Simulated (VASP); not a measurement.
# TeBr4 (Pm-3m) in VASP: relaxation of cell and atoms with PBE

Aim: the relaxation of cell and atoms of TeBr4 with PBE.

Program: VASP 6.6.1. These are calculated values, not measurements. Logs are shortened: lines on timing, memory, paths and dates and some standing lists are left out, and cuts for length are marked.

### Step 1. The cell of the first run

It takes space group Pm-3m (No. 221, cubic). Conventional cell: a = 6.131 Å, b = 6.131 Å, c = 6.131 Å, α = 90.00°, β = 90.00°, γ = 90.00°. Te (site symmetry m-3m) is surrounded by 12 Br at 4.34 Å. Br (site symmetry 4/mmm) has 2 Br at 3.07 Å as nearest neighbours. Around Br (site symmetry m-3m) lie 6 Br at 3.07 Å.

The cell was built by a generator and needn't be a form met in nature.

### Step 2. Relaxation of cell and atoms, PBE (random cell by space group and Wyckoff sites (Pm-3m, No. 221))

INCAR

```
ALGO     = Fast           # electronic algorithm
EDIFF    = 1E-6           # SCF threshold, eV
EDIFFG   = -0.04          # ionic threshold
ENCUT    = 600            # plane-wave cutoff, eV
GGA      = PE             # functional
IBRION   = 2              # ionic algorithm
ISIF     = 3              # what is computed and relaxed
ISMEAR   = 0              # smearing method
LASPH    = T              # aspherical terms in the spheres
LCHARG   = F              # write CHGCAR
LREAL    = F              # projectors in reciprocal space
LWAVE    = F              # write WAVECAR
NELM     = 100            # most SCF steps
NSW      = 90             # ionic steps
PREC     = Accurate       # precision mode
SIGMA    = 0.1            # smearing width, eV
```

KPOINTS

```
k-points
0
Gamma
  4 4 4
```

POSCAR

```
TeBr4
1.0
    6.1306546000      0.0000000000      0.0000000000
    0.0000000000      6.1306546000      0.0000000000
    0.0000000000      0.0000000000      6.1306546000
Te Br
1 4
Direct
    0.0000000000      0.0000000000      0.0000000000
    0.0000000000      0.5000000000      0.5000000000
    0.5000000000      0.0000000000      0.5000000000
    0.5000000000      0.5000000000      0.0000000000
    0.5000000000      0.5000000000      0.5000000000
```

Potentials or basis: VASP PAW PBE potentials, release 64 (Te, Br).

The run is started by

```sh
> cat potpaw_PBE.64/Te/POTCAR potpaw_PBE.64/Br/POTCAR > POTCAR
> mpirun -np 1 vasp_std > vasp.out
```

OUTCAR:

```text
EDIFF = 1E-6
   EDIFFG = -0.04
   ENCUT = 600
   GGA = PE
   IBRION = 2
   ISIF = 3
   ISMEAR = 0
   LASPH = T
   LREAL = F
   NELM = 100
   NSW = 90
   PREC = Accurate

 ion  position               nearest neighbor table
   1  0.000  0.000  0.000-
   2  0.000  0.500  0.500-
   3  0.500  0.000  0.500-
   4  0.500  0.500  0.000-
   5  0.500  0.500  0.500-

  LATTYP: Found a simple cubic cell.
 ALAT       =     6.1306546000

  Lattice vectors:

 A1 = (   6.1306546000,   0.0000000000,   0.0000000000)
 A2 = (   0.0000000000,   6.1306546000,   0.0000000000)
 A3 = (   0.0000000000,   0.0000000000,   6.1306546000)

Analysis of symmetry for initial positions (statically):
=====================================================================
 Subroutine PRICEL returns:
 Original cell was already a primitive cell.

 Routine SETGRP: Setting up the symmetry group for a
 simple cubic supercell.

 Subroutine GETGRP returns: Found 48 space group operations
 (whereof 48 operations were pure point group operations)
 out of a pool of 48 trial point group operations.

The static configuration has the point symmetry O_h .

Analysis of symmetry for dynamics (positions and initial velocities):
=====================================================================
 Subroutine PRICEL returns:
 Original cell was already a primitive cell.

 Routine SETGRP: Setting up the symmetry group for a
 simple cubic supercell.

 Subroutine GETGRP returns: Found 48 space group operations
 (whereof 48 operations were pure point group operations)
 out of a pool of 48 trial point group operations.

The dynamic configuration has the point symmetry O_h .

 Subroutine INISYM returns: Found 48 space group operations
 (whereof 48 operations are pure point group operations),
 and found     1 'primitive' translations

----------------------------------------------------------------------------------------

                                     Primitive cell

  volume of cell :     230.4202

  direct lattice vectors                    reciprocal lattice vectors
     6.130654600  0.000000000  0.000000000     0.163114719  0.000000000  0.000000000
     0.000000000  6.130654600  0.000000000     0.000000000  0.163114719  0.000000000
     0.000000000  0.000000000  6.130654600     0.000000000  0.000000000  0.163114719

  length of vectors
     6.130654600  6.130654600  6.130654600     0.163114719  0.163114719  0.163114719

  position of ions in fractional coordinates (direct lattice)
     0.000000000  0.000000000  0.000000000
     0.000000000  0.500000000  0.500000000
     0.500000000  0.000000000  0.500000000
     0.500000000  0.500000000  0.000000000
     0.500000000  0.500000000  0.500000000

  ion indices of the primitive-cell ions
   primitive index   ion index
                 1           1
                 2           2
                 3           3
                 4           4
                 5           5

----------------------------------------------------------------------------------------

 KPOINTS: k-points

Automatic generation of k-mesh.
 Grid dimensions read from file:
 generate k-points for:    4    4    4

 Generating k-lattice:

  Cartesian coordinates                     Fractional coordinates (reciprocal lattice)
     0.040778680  0.000000000  0.000000000     0.250000000  0.000000000  0.000000000
     0.000000000  0.040778680  0.000000000     0.000000000  0.250000000  0.000000000
     0.000000000  0.000000000  0.040778680     0.000000000  0.000000000  0.250000000

  Length of vectors
     0.040778680  0.040778680  0.040778680

  Shift w.r.t. Gamma in fractional coordinates (k-lattice)
     0.000000000  0.000000000  0.000000000

 Subroutine IBZKPT returns following result:
 ===========================================

 Found     10 irreducible k-points:

 Following reciprocal coordinates:
            Coordinates               Weight
  0.000000  0.000000  0.000000      1.000000
  0.250000  0.000000  0.000000      6.000000
  0.500000  0.000000  0.000000      3.000000
  0.250000  0.250000  0.000000     12.000000
  0.500000  0.250000  0.000000     12.000000
  0.500000  0.500000  0.000000      3.000000
  0.250000  0.250000  0.250000      8.000000
  0.500000  0.250000  0.250000     12.000000
  0.500000  0.500000  0.250000      6.000000
  0.500000  0.500000  0.500000      1.000000
   k-points           NKPTS =     10   k-points in BZ     NKDIM =     10   number of bands    NBANDS=     21
   number of dos      NEDOS =    301   number of ions     NIONS =      5
   total plane-waves  NPLWV = 125000
   dimension x,y,z NGX =    50 NGY =   50 NGZ =   50
   dimension x,y,z NGXF=   100 NGYF=  100 NGZF=  100
   ions per type =               1   4
   NGX,Y,Z   is equivalent  to a cutoff of  13.56, 13.56, 13.56 a.u.
   NGXF,Y,Z  is equivalent  to a cutoff of  27.12, 27.12, 27.12 a.u.
 SYSTEM =  unknown system
   PREC   = accura    normal or accurate (medium, high low for compatibility)
   ISTART =      0    job   : 0-new  1-cont  2-samecut
   ICHARG =      2    charge: 1-file 2-atom 10-const
   ISPIN  =      1    spin polarized calculation?
   LNONCOLLINEAR =      F non collinear calculations
   LSORBIT =      F    spin-orbit coupling
   LASPH  =      T    aspherical Exc in radial PAW
   ENCUT  =  600.0 eV  44.10 Ry    6.64 a.u.  12.24 12.24 12.24*2*pi/ulx,y,z
   NELM   =    100;   NELMIN=  2; NELMDL= -5     # of ELM steps
   EDIFF  = 0.1E-05   stopping-criterion for ELM
   LREAL  =      F    real-space projection
   EDIFFG = -.4E-01   stopping-criterion for IOM
   NSW    =     90    number of steps for IOM
   IBRION =      2    ionic relax: 0-MD 1-quasi-New 2-CG
   NFREE  =      1    steps in history (QN), initial steepest desc. (CG)
   ISIF   =      3    stress and relaxation
   ISYM   =      2    0-nonsym 1-usesym 2-fastsym
   POTIM  = 0.5000    time-step for ionic-motion
   TEBEG  =    0.0;   TEEND  =   0.0 temperature during run
   PSTRESS=    0.0 pullay stress
   NELECT =      34.0000    total number of electrons
   NUPDOWN=      -1.0000    fix difference up-down
   EMIN   =  10.00;   EMAX   =-10.00  energy-range for DOS
   EFERMI =   0.00;   METHOD = LEGACY
   ISMEAR =     0;   SIGMA  =   0.10  broadening in eV -4-tet -1-fermi 0-gaus
   EFERMI_NEDOS =   21; number of points for ismear=-14 and -15
   IALGO  =     68    algorithm
   IMIX   =      4    mixing-type and parameters
     AMIX     =   0.40;   BMIX     =  1.00
     AMIX_MAG =   1.60;   BMIX_MAG =  1.00
  volume/ion in A,a.u.               =      46.08       310.99
  Fermi-wavevector in a.u.,A,eV,Ry     =   0.865089  1.634782 10.182322  0.748380
  Thomas-Fermi vector in A             =   1.983282
   LORBIT       =      0    0 simple, 1 ext, 2 COOP (PROOUT), +10 PAW based schemes
   GGA     = PE    functional components
   LHFCALC =     F    Hartree Fock is set to
   AEXX    =    0.0000 exact exchange contribution
   IVDW    =     0    specifies the selected vdW correction
   LEPSILON=     F    determine dielectric tensor
   LRPA    =     F    only Hartree local field effects (RPA)
 conjugate gradient relaxation of ions
 non-spin polarized calculation
 RMM-DIIS sequential band-by-band and
 Gauss-broadening in eV      SIGMA  =   0.10
  energy-cutoff  :      600.00
  volume of cell :      230.42
 maximum number of plane-waves:      7712
 NGX is ok and might be reduce to    50
   NGX = 25   NGY = 25   NGZ = 25

--------------------------------------- Ionic step        1  -------------------------------------------

 number of electron      34.0000005 magnetization

 Free energy of the ion-electron system (eV)
  ---------------------------------------------------
  ext. energy  EPLUGINS =         0.00000000
  ---------------------------------------------------
  free energy    TOTEN  =        -5.65069402 eV

  energy without entropy =       -5.51056328  energy(sigma->0) =       -5.58062865

------------------------ aborting loop because EDIFF is reached ----------------------------------------

  FORCE on cell =-STRESS in cart. coord.  units (eV):
  Direction    XX          YY          ZZ          XY          YZ          ZX
  --------------------------------------------------------------------------------------
  -------------------------------------------------------------------------------------
  Total       -4.2361038     -4.2361038     -4.2361038      0.0000000      0.0000000      0.0000000
  in kB      -29.4548372    -29.4548372    -29.4548372      0.0000000      0.0000000      0.0000000
  external PRESSURE =     -29.4548372 kB  Pullay stress =       0.0000000 kB
[... 24 lines left out ...]
  energy  without entropy=       -5.5105632764  energy(sigma->0) =       -5.58062865

--------------------------------------- Ionic step        2  -------------------------------------------

 number of electron      33.9999991 magnetization

 E-fermi :  -0.2943     XC(G=0):  -7.4733

 val. band max:       -0.3038679860   @ k =   0.5000   0.2500   0.2500
 cond. band min:      -0.2738862427   @ k =   0.5000   0.2500   0.0000
 fundamental gap:      0.0299817434
 Fermi energy:        -0.2942944039

 k-point     1 :       0.0000    0.0000    0.0000
  band No.  band energies     occupation
      1     -15.9264      2.00000
      2     -13.9002      2.00000
      3     -13.9002      2.00000
      4     -13.4535      2.00000
      5     -10.0034      2.00000
      6      -4.9772      2.00000
[... 343 lines left out ...]
  energy  without entropy=       -6.3376836386  energy(sigma->0) =       -6.37787946

--------------------------------------- Ionic step        5  -------------------------------------------

 number of electron      33.9999995 magnetization

 Free energy of the ion-electron system (eV)
  ---------------------------------------------------
  ext. energy  EPLUGINS =         0.00000000
  ---------------------------------------------------
  free energy    TOTEN  =        -6.42103280 eV

  energy without entropy =       -6.33643744  energy(sigma->0) =       -6.37873512

 E-fermi :   1.2941     XC(G=0):  -8.2368

 val. band max:        1.2866014811   @ k =   0.5000   0.2500   0.2500
 cond. band min:       1.3096791738   @ k =   0.5000   0.2500   0.2500
 fundamental gap:      0.0230776927
 Fermi energy:         1.2941011920

 k-point     1 :       0.0000    0.0000    0.0000
  band No.  band energies     occupation
      1     -15.4960      2.00000
      2     -12.8691      2.00000
      3     -12.8691      2.00000
      4     -12.1149      2.00000
      5      -8.4953      2.00000
      6      -4.7166      2.00000
[... 261 lines left out ...]
  FREE ENERGIE OF THE ION-ELECTRON SYSTEM (eV)
  ---------------------------------------------------
  free  energy   TOTEN  =        -6.4210327995 eV

  energy  without entropy=       -6.3364374423  energy(sigma->0) =       -6.37873512

 reached required accuracy - stopping structural energy minimisation
```

It took 7.3 min on 1 thread of Intel Xeon Platinum 8559C (Emerald Rapids), shared host; peak memory 0.39 GiB.

What came out:

```
Free energy                            : -6.4210 eV
Relaxed volume                         : 33.99 Å³/atom
Relaxed cell                           : a = 5.539 Å, b = 5.539 Å, c = 5.539 Å, α = 90.00°, β = 90.00°, γ = 90.00°
Space group after relaxing (to 0.05 Å) : Pm-3m (No. 221)
Energy gained by relaxing              : 154.1 meV/atom
Ionic steps                            : 5
Pressure after relaxing                : 0.0 GPa
Band gap on the k mesh                 : none (metal or under the smearing width)
```

Step by step:
```tsv
step	energy change (eV)	largest force (eV/Å)	pressure (GPa)	volume (Å³)
1	0.0000	0.0000	-2.95	230.42
2	-0.4647	0.0000	-2.42	203.31
3	-0.7531	0.0000	-0.77	176.64
4	-0.7674	0.0000	0.36	167.03
5	-0.7703	0.0000	-0.01	169.94
```

Final structure:
```
Te Br
1.0
     5.53899    0.00000    0.00000
     0.00000    5.53899    0.00000
     0.00000    0.00000    5.53899
Te Br
1 4
Direct
  0.00000 0.00000 0.00000
  0.00000 0.50000 0.50000
  0.50000 0.00000 0.50000
  0.50000 0.50000 0.00000
  0.50000 0.50000 0.50000
```

Caveat: the volume moved by over 15 % at a fixed basis, so the end points are rough. Spin-orbit coupling is left out, which matters for the levels of Te.
